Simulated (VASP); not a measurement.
These are revPBE GGA, VASP's PBE PAW potentials (set 64) (plane waves; VASP) values and carry that method's errors.

VASP ran on this input.

### INCAR
```
EDIFF=1E-7   ! SCF stop (eV)
ISMEAR=0
ENCUT=520   ! plane-wave cut-off (eV)
IBRION=2
NELM=100   ! most electronic steps
GGA=RE   ! revPBE
PREC=Accurate
EDIFFG=-0.01   ! ionic stop
SYSTEM=Se
ISIF=4
LREAL=.FALSE.   ! projection in real space or not
LCHARG=.FALSE.
LASPH=.TRUE.
NSW=30   ! most ionic steps
LMAXMIX=4
LWAVE=.FALSE.
ALGO=Normal   ! blocked Davidson
SIGMA=0.05
```

File KPOINTS:
```
K-points
0
Gamma
4 4 5
0 0 0
```

### POSCAR
```
Se
1.0
  3.1788715980  -5.5059670815   0.0000000000
  3.1788715980   5.5059670815   0.0000000000
  0.0000000000   0.0000000000   5.0381139277
Se
3
Cart
  3.6731279575  -4.6498899606   3.3587442978
  5.3692304764  -0.0000000000   0.0000000000
  3.6731279575   4.6498899606   1.6793696299
```

POTCAR, in this order: Se (PBE.64 set). Program: vasp_std.

Output

File OSZICAR:
```
       N       E                     dE             d eps       ncg     rms          rms(c)
DAV:   1     0.102386258532E+03    0.10239E+03   -0.61108E+03   364   0.103E+03
DAV:   2     0.575954042335E+00   -0.10181E+03   -0.98958E+02   574   0.165E+02
DAV:   3    -0.982239145920E+01   -0.10398E+02   -0.10346E+02   424   0.623E+01
DAV:   4    -0.998120814650E+01   -0.15882E+00   -0.15855E+00   424   0.909E+00
DAV:   5    -0.998338643522E+01   -0.21783E-02   -0.21777E-02   454   0.105E+00    0.615E+00
DAV:   6    -0.988926825867E+01    0.94118E-01   -0.53599E-02   424   0.159E+00    0.375E+00
DAV:   7    -0.984908137784E+01    0.40187E-01   -0.11329E-01   419   0.228E+00    0.227E-01
DAV:   8    -0.984986135649E+01   -0.77998E-03   -0.94281E-03   384   0.677E-01    0.106E-01
DAV:   9    -0.985017219380E+01   -0.31084E-03   -0.57601E-04   419   0.205E-01    0.305E-02
DAV:  10    -0.985023306541E+01   -0.60872E-04   -0.14377E-04   374   0.110E-01    0.127E-02
DAV:  11    -0.985023850276E+01   -0.54373E-05   -0.16433E-05   434   0.395E-02    0.480E-03
DAV:  12    -0.985023929965E+01   -0.79689E-06   -0.23640E-06   374   0.158E-02    0.108E-03
DAV:  13    -0.985023947260E+01   -0.17295E-06   -0.21020E-07   370   0.441E-03    0.328E-04
DAV:  14    -0.985023952458E+01   -0.51978E-07   -0.30548E-08   322   0.174E-03
   1 F= -.98502395E+01 E0= -.98502395E+01  d E =-.985024E+01
       N       E                     dE             d eps       ncg     rms          rms(c)
DAV:   1    -0.985732175198E+01   -0.70823E-02   -0.10181E+00   364   0.593E+00    0.658E-01
DAV:   2    -0.986111043635E+01   -0.37887E-02   -0.46463E-02   394   0.139E+00    0.145E-01
DAV:   3    -0.986063838151E+01    0.47205E-03   -0.93574E-04   459   0.221E-01    0.862E-02
DAV:   4    -0.986056435981E+01    0.74022E-04   -0.77936E-04   404   0.169E-01    0.301E-02
DAV:   5    -0.986057113382E+01   -0.67740E-05   -0.94101E-05   364   0.718E-02    0.155E-02
DAV:   6    -0.986057193335E+01   -0.79953E-06   -0.88793E-06   479   0.211E-02    0.463E-03
DAV:   7    -0.986057182330E+01    0.11005E-06   -0.10990E-06   364   0.882E-03    0.135E-03
DAV:   8    -0.986057176823E+01    0.55069E-07   -0.18725E-07   270   0.399E-03
   2 F= -.98605718E+01 E0= -.98605718E+01  d E =-.103322E-01
       N       E                     dE             d eps       ncg     rms          rms(c)
DAV:   1    -0.986057463628E+01   -0.28130E-05   -0.38509E-04   364   0.115E-01    0.123E-02
DAV:   2    -0.986057639792E+01   -0.17616E-05   -0.17700E-05   419   0.271E-02    0.290E-03
DAV:   3    -0.986057645579E+01   -0.57875E-07   -0.37947E-07   454   0.443E-03
   3 F= -.98605765E+01 E0= -.98605765E+01  d E =-.103369E-01
       N       E                     dE             d eps       ncg     rms          rms(c)
DAV:   1    -0.986092082406E+01   -0.34443E-03   -0.10110E-02   364   0.588E-01    0.654E-02
DAV:   2    -0.986079592050E+01    0.12490E-03   -0.33178E-04   439   0.119E-01    0.313E-02
DAV:   3    -0.986075733381E+01    0.38587E-04   -0.13328E-04   444   0.676E-02    0.120E-02
DAV:   4    -0.986075674307E+01    0.59074E-06   -0.12807E-05   399   0.232E-02    0.513E-03
DAV:   5    -0.986075649227E+01    0.25080E-06   -0.10258E-06   399   0.738E-03    0.149E-03
DAV:   6    -0.986075642556E+01    0.66710E-07   -0.16076E-07   272   0.326E-03
   4 F= -.98607564E+01 E0= -.98607564E+01  d E =-.179970E-03
       N       E                     dE             d eps       ncg     rms          rms(c)
DAV:   1    -0.986114580017E+01   -0.38931E-03   -0.19731E-02   364   0.820E-01    0.908E-02
DAV:   2    -0.986090153853E+01    0.24426E-03   -0.64794E-04   439   0.167E-01    0.437E-02
DAV:   3    -0.986082613214E+01    0.75406E-04   -0.25997E-04   444   0.945E-02    0.169E-02
DAV:   4    -0.986082500365E+01    0.11285E-05   -0.24923E-05   399   0.324E-02    0.709E-03
DAV:   5    -0.986082457291E+01    0.43074E-06   -0.19950E-06   394   0.102E-02    0.209E-03
DAV:   6    -0.986082449108E+01    0.81824E-07   -0.34932E-07   381   0.454E-03
   5 F= -.98608245E+01 E0= -.98608245E+01  d E =-.248035E-03
```

File OUTCAR:
```
------------------------ aborting loop because EDIFF is reached ----------------------------------------
  FORCE on cell =-STRESS in cart. coord.  units (eV):
  Direction    XX          YY          ZZ          XY          YZ          ZX
  --------------------------------------------------------------------------------------
  Total        0.0233072      0.0233072      0.0395961      0.0000000      0.0000000      0.0000000
  in kB        0.2117369      0.2117369      0.3597145      0.0000000      0.0000000      0.0000000
  external PRESSURE =       0.2610628 kB  Pullay stress =       0.0000000 kB
  volume of cell :      176.36
      direct lattice vectors                 reciprocal lattice vectors
     3.193167342 -5.530728037 -0.000000000     0.156584340 -0.090404011  0.000000000
     3.193167342  5.530728037  0.000000000     0.156584340  0.090404011  0.000000000
     0.000000000  0.000000000  4.993103844     0.000000000 -0.000000000  0.200276227
 POSITION                                       TOTAL-FORCE (eV/Angst)
 -----------------------------------------------------------------------------------
      3.68168     -4.68461      3.32874        -0.000616     -0.001067     -0.000000
      5.40932      0.00000      0.00000         0.001232      0.000000     -0.000000
      3.68168      4.68461      1.66437        -0.000616      0.001067      0.000000
 -----------------------------------------------------------------------------------
    total drift:                               -0.000036     -0.000494      0.000001
  FREE ENERGIE OF THE ION-ELECTRON SYSTEM (eV)
  ---------------------------------------------------
  free  energy   TOTEN  =        -9.8608244911 eV

  energy  without entropy=       -9.8608244911  energy(sigma->0) =       -9.86082449

 reached required accuracy - stopping structural energy minimisation
```
(Selected blocks of OUTCAR.)

**CONTCAR**
```
Se
   1.00000000000000
     3.1931673422176949   -5.5307280371210057   -0.0000000000000000
     3.1931673422176949    5.5307280371210057    0.0000000000000000
     0.0000000000000000    0.0000000000000000    4.9931038440004407
  Se
     3
Direct
     0.9999999999999934    0.1529853656341493    0.6666669999999968
     0.8470146342658554    0.8470146342658554    0.0000000000000000
     0.1529853656341493    0.9999999999999934    0.3333330000000032
```

OUTCAR:
```
 val. band max:       -2.1583340600   @ k =   0.5000   0.0000   0.4000

 cond. band min:      -0.1051796451   @ k =   0.2500   0.2500   0.4000


 Fermi energy:        -1.8764712212

 k-point     1 :       0.0000    0.0000    0.0000
  band No.  band energies     occupation
      1     -16.7512      2.00000
      2     -13.1596      2.00000
      3     -13.1596      2.00000
      4      -5.8012      2.00000
      5      -5.8012      2.00000
      6      -4.4176      2.00000
      7      -3.7479      2.00000
      8      -3.7479      2.00000
      9      -2.2158      2.00000
     10       0.8238      0.00000
     11       0.8238      0.00000
     12       1.3957      0.00000
     13       2.7014      0.00000

 k-point     2 :       0.2500    0.0000    0.0000
  band No.  band energies     occupation
      1     -16.7482      2.00000
      2     -13.1663      2.00000
      3     -13.1609      2.00000
      4      -5.8244      2.00000
      5      -5.8136      2.00000
      6      -4.3521      2.00000
      7      -3.7677      2.00000
      8      -3.7580      2.00000
      9      -2.2325      2.00000
     10       0.7991      0.00000
     11       0.8152      0.00000
     12       1.4960      0.00000
     13       3.1207      0.00000

 k-point     3 :       0.5000    0.0000    0.0000
  band No.  band energies     occupation
      1     -16.7451      2.00000
      2     -13.1730      2.00000
      3     -13.1622      2.00000
      4      -5.8463      2.00000
      5      -5.8255      2.00000
      6      -4.2750      2.00000
      7      -3.7996      2.00000
      8      -3.7728      2.00000
      9      -2.2490      2.00000
     10       0.7792      0.00000
     11       0.8447      0.00000
     12       1.5940      0.00000
     13       4.0677      0.00000

 k-point     4 :       0.2500    0.2500    0.0000
  band No.  band energies     occupation
      1     -16.7451      2.00000
      2     -13.1703      2.00000
      3     -13.1649      2.00000
...
```

Without a dispersion term in the relaxation, distances and binding between the weakly bound layers, chains or molecules are unreliable, and so is what depends on them.

The compound is Se in the trig structure. This cell is one point of a volume scan, at 1.03 of the reference volume. That reference is far larger than real trigonal selenium's cell: the chains stand much too far apart here, and the band energies are those of nearly separate chains. Symmetry was kept, so distortions that lower it aren't found.
